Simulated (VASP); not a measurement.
Computed with PBE GGA, VASP's PBE PAW potentials (set 64) (plane waves; VASP 6.6.1).

Input for VASP

File POSCAR:
```
NiSi2
1
    0.0000000000     2.7255743727     2.7255743727
    2.7255743727     0.0000000000     2.7255743727
    2.7255743727     2.7255743727     0.0000000000
Si Ni
2 1
Direct
  0.2500000000   0.2500000000   0.2500000000
  0.7500000000   0.7500000000   0.7500000000
  0.0000000000   0.0000000000   0.0000000000
```

### KPOINTS
```
k-points along high-symmetry lines
15
Line-mode
Reciprocal
  0.000000   0.000000   0.000000 ! GAMMA
  0.500000   0.000000   0.500000 ! X

  0.500000   0.000000   0.500000 ! X
  0.625000   0.250000   0.625000 ! U

  0.375000   0.375000   0.750000 ! K
  0.000000   0.000000   0.000000 ! GAMMA

  0.000000   0.000000   0.000000 ! GAMMA
  0.500000   0.500000   0.500000 ! L

  0.500000   0.500000   0.500000 ! L
  0.500000   0.250000   0.750000 ! W

  0.500000   0.250000   0.750000 ! W
  0.500000   0.000000   0.500000 ! X
```

### INCAR
```
! general
SYSTEM =NiSi2
PREC   =Accurate
ENCUT  =400
LREAL  =.False.
LASPH  =.True.
ICHARG =11

! electronic loop
EDIFF  =1E-7
NELM   =100
ALGO   =Normal
LMAXMIX=4

! smearing
ISMEAR =0
SIGMA  =0.05

! functional
GGA    =PE

! output
LWAVE  =.False.
LCHARG =.False.
LORBIT =11
```

POTCAR, in this order: Si Ni (PBE.64 set). Program: vasp_std. Read from the step before: CHGCAR.

The resulting files:

File OUTCAR:
```
 ion  position               nearest neighbor table
   1  0.250  0.250  0.250-   3 2.36   3 2.36   3 2.36   3 2.36   2 2.73   2 2.73   2 2.73   2 2.73
                             2 2.73   2 2.73
   2  0.750  0.750  0.750-   3 2.36   3 2.36   3 2.36   3 2.36   1 2.73   1 2.73   1 2.73   1 2.73
                             1 2.73   1 2.73
   3  0.000  0.000  0.000-   2 2.36   1 2.36   2 2.36   1 2.36   2 2.36   2 2.36   1 2.36   1 2.36
  LATTYP: Found a face centered cubic cell.
 ALAT       =     5.4511487454
 Subroutine PRICEL returns:
 Original cell was already a primitive cell.
 Subroutine GETGRP returns: Found 48 space group operations
The static configuration has the point symmetry O_h .
The dynamic configuration has the point symmetry O_h .
 Subroutine INISYM returns: Found 48 space group operations
   k-points           NKPTS =     90   k-points in BZ     NKDIM =     90   number of bands    NBANDS=     13
   number of dos      NEDOS =    301   number of ions     NIONS =      3
   total plane-waves  NPLWV =  21952
   dimension x,y,z NGX =    28 NGY =   28 NGZ =   28
   dimension x,y,z NGXF=    56 NGYF=   56 NGZF=   56
   ions per type =               2   1
   PREC   = accura    normal or accurate (medium, high low for compatibility)
   ISTART =      0    job   : 0-new  1-cont  2-samecut
   ICHARG =     11    charge: 1-file 2-atom 10-const
   ISPIN  =      1    spin polarized calculation?
   LNONCOLLINEAR =      F non collinear calculations
   LSORBIT =      F    spin-orbit coupling
   INIWAV =      1    electr: 0-lowe 1-rand  2-diag
   ENCUT  =  400.0 eV  29.40 Ry    5.42 a.u.   6.29  6.29  6.29*2*pi/ulx,y,z
   NELM   =    100;   NELMIN=  2; NELMDL= -5     # of ELM steps
   EDIFF  = 0.1E-06   stopping-criterion for ELM
   LREAL  =      F    real-space projection
   NLSPLINE    = F    spline interpolate recip. space projectors
   LMAXMIX     =    4 max onsite mixed and CHGCAR
   VOSKOWN=      0    Vosko Wilk Nusair interpolation
   EDIFFG = 0.1E-05   stopping-criterion for IOM
   NSW    =      0    number of steps for IOM
   NBLOCK =      1;   KBLOCK =      1    inner block; outer block
   IBRION =     -1    ionic relax: 0-MD 1-quasi-New 2-CG
   NFREE  =      0    steps in history (QN), initial steepest desc. (CG)
   ISIF   =      2    stress and relaxation
...
```

File OSZICAR:
```
       N       E                     dE             d eps       ncg     rms          rms(c)
DAV:   1     0.590599138836E+02    0.59060E+02   -0.67794E+03  2404   0.115E+03
DAV:   2    -0.135174799830E+02   -0.72577E+02   -0.68235E+02  2455   0.225E+02
DAV:   3    -0.164206390902E+02   -0.29032E+01   -0.28020E+01  3016   0.500E+01
DAV:   4    -0.164725638882E+02   -0.51925E-01   -0.51808E-01  2852   0.614E+00
DAV:   5    -0.164739177490E+02   -0.13539E-02   -0.13534E-02  3035   0.100E+00
DAV:   6    -0.164739713804E+02   -0.53631E-04   -0.53631E-04  3325   0.179E-01
DAV:   7    -0.164739726082E+02   -0.12278E-05   -0.12279E-05  3074   0.208E-02
DAV:   8    -0.164739726684E+02   -0.60225E-07   -0.60035E-07  2477   0.371E-03
   1 F= -.16473973E+02 E0= -.16473114E+02  d E =-.171829E-02
```

OUTCAR:
```
 val. band max:       10.2097675932   @ k =   0.6161   0.2321   0.6161

 cond. band min:      10.2531728618   @ k =   0.1071   0.0000   0.1071



 k-point     1 :       0.0000    0.0000    0.0000
  band No.  band energies     occupation
      1      -3.5287      2.00000
      2       5.0433      2.00000
      3       5.0433      2.00000
      4       5.0433      2.00000
      5       6.7072      2.00000
      6       6.7072      2.00000
      7       9.5930      2.00000
      8      11.7502      0.00000
      9      11.7502      0.00000
     10      11.7502      0.00000
     11      12.4132      0.00000
     12      12.4132      0.00000
     13      12.4132      0.00000

 k-point     2 :       0.0357    0.0000    0.0357
  band No.  band energies     occupation
      1      -3.5039      2.00000
      2       5.0010      2.00000
      3       5.0453      2.00000
      4       5.0453      2.00000
      5       6.6925      2.00000
      6       6.7119      2.00000
      7       9.5929      2.00000
      8      11.3669      0.00000
      9      11.3669      0.00000
     10      11.8326      0.00000
     11      12.3051      0.00000
     12      12.8290      0.00000
     13      12.8290      0.00000

 k-point     3 :       0.0714    0.0000    0.0714
  band No.  band energies     occupation
      1      -3.4297      2.00000
      2       4.8810      2.00000
      3       5.0517      2.00000
      4       5.0517      2.00000
      5       6.6479      2.00000
      6       6.7256      2.00000
      7       9.5930      2.00000
      8      10.8043      0.00000
      9      10.8043      0.00000
     10      11.9720      0.00000
     11      12.0724      0.00000
     12      13.4836      0.00000
     13      13.4838      0.00000

 k-point     4 :       0.1071    0.0000    0.1071
  band No.  band energies     occupation
      1      -3.3062      2.00000
      2       4.7004      2.00000
      3       5.0631      2.00000
      4       5.0631      2.00000
...
```

The density is held fixed in this step, so its total energy and stress have no physical meaning. The Fermi level and occupations come from the k-points of the path alone, not from a full mesh. NiSi2 is a metal here: the number of filled bands changes along the path, and the "val. band max" and "cond. band min" lines are only the nearest levels below and above the Fermi level, not the edges of a gap.

The compound is NiSi2 in the fluorite structure. It was relaxed first. The run is not spin-polarised, so no magnetic state was tried.
